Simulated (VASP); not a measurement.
Computed with PBEsol GGA, VASP's PBE PAW potentials (set 64) (plane waves; VASP).

VASP ran on this input.

### POSCAR
```
Ag
1
    0.0000000000     2.0227325839     2.0227325839
    2.0227325839     0.0000000000     2.0227325839
    2.0227325839     2.0227325839    -0.0000000000
Ag
1
Direct
  1.0000000000   1.0000000000   1.0000000000
```

### INCAR
```
SYSTEM = Ag
PREC = Accurate
ENCUT = 400
EDIFF = 1E-7
NELM = 100
ALGO = Normal
LREAL = .FALSE.
LASPH = .TRUE.
ISMEAR = 0
SIGMA = 0.05
GGA = PS
LMAXMIX = 4
LWAVE = .FALSE.
LCHARG = .FALSE.
LORBIT = 11
ICHARG = 11
```

**KPOINTS**
```
k-points along high-symmetry lines
15
Line-mode
Reciprocal
  0.000000   0.000000   0.000000 ! GAMMA
  0.500000   0.000000   0.500000 ! X

  0.500000   0.000000   0.500000 ! X
  0.625000   0.250000   0.625000 ! U

  0.375000   0.375000   0.750000 ! K
  0.000000   0.000000   0.000000 ! GAMMA

  0.000000   0.000000   0.000000 ! GAMMA
  0.500000   0.500000   0.500000 ! L

  0.500000   0.500000   0.500000 ! L
  0.500000   0.250000   0.750000 ! W

  0.500000   0.250000   0.750000 ! W
  0.500000   0.000000   0.500000 ! X
```

POTCAR, in this order: Ag (PBE.64 set). Program: vasp_std. Read from the step before: CHGCAR.

The resulting files:

**OSZICAR**
```
       N       E                     dE             d eps       ncg     rms          rms(c)
DAV:   1     0.363368590906E+02    0.36337E+02   -0.50337E+03  1740   0.885E+02
DAV:   2    -0.353903207095E+01   -0.39876E+02   -0.37508E+02  1681   0.184E+02
DAV:   3    -0.381329118267E+01   -0.27426E+00   -0.27420E+00  1847   0.181E+01
DAV:   4    -0.381390782602E+01   -0.61664E-03   -0.61663E-03  1874   0.793E-01
DAV:   5    -0.381391223433E+01   -0.44083E-05   -0.44073E-05  1846   0.561E-02
DAV:   6    -0.381391228143E+01   -0.47101E-07   -0.48455E-07  1871   0.496E-03
   1 F= -.38139123E+01 E0= -.38136031E+01  d E =-.618415E-03
```

File OUTCAR:
```
 val. band max:        9.8098154022   @ k =   0.4643   0.0000   0.4643

 cond. band min:       9.8214737711   @ k =   0.5000   0.4107   0.5893



 k-point     1 :       0.0000    0.0000    0.0000
  band No.  band energies     occupation
      1       0.5974      2.00000
      2       3.7687      2.00000
      3       3.7687      2.00000
      4       3.7687      2.00000
      5       4.8720      2.00000
      6       4.8720      2.00000
      7      24.6979      0.00000
      8      28.4460      0.00000
      9      28.4460      0.00000

 k-point     2 :       0.0357    0.0000    0.0357
  band No.  band energies     occupation
      1       0.6523      2.00000
      2       3.7460      2.00000
      3       3.7893      2.00000
      4       3.7893      2.00000
      5       4.8489      2.00000
      6       4.8816      2.00000
      7      24.7234      0.00000
      8      28.2128      0.00000
      9      28.3274      0.00000

 k-point     3 :       0.0714    0.0000    0.0714
  band No.  band energies     occupation
      1       0.8150      2.00000
      2       3.6795      2.00000
      3       3.8504      2.00000
      4       3.8504      2.00000
      5       4.7832      2.00000
      6       4.9097      2.00000
      7      24.7972      0.00000
      8      27.6476      0.00000
      9      27.9602      0.00000

 k-point     4 :       0.1071    0.0000    0.1071
  band No.  band energies     occupation
      1       1.0784      2.00000
      2       3.5738      2.00000
      3       3.9510      2.00000
      4       3.9510      2.00000
      5       4.6851      2.00000
      6       4.9556      2.00000
      7      24.9117      0.00000
      8      27.0058      0.00000
      9      27.3401      0.00000

 k-point     5 :       0.1429    0.0000    0.1429
  band No.  band energies     occupation
      1       1.4270      2.00000
      2       3.4363      2.00000
      3       4.0891      2.00000
      4       4.0891      2.00000
...
```

The density is held fixed in this step, so its total energy and stress have no physical meaning. Silver is a metal: the printed band maximum and minimum are only neighbouring levels among the points of the path, not the edges of a gap. The occupations also come from filling these points alone, so the Fermi level has to be taken from the self-consistent run on a regular mesh.

The compound is Ag in the fcc structure. It was relaxed first.
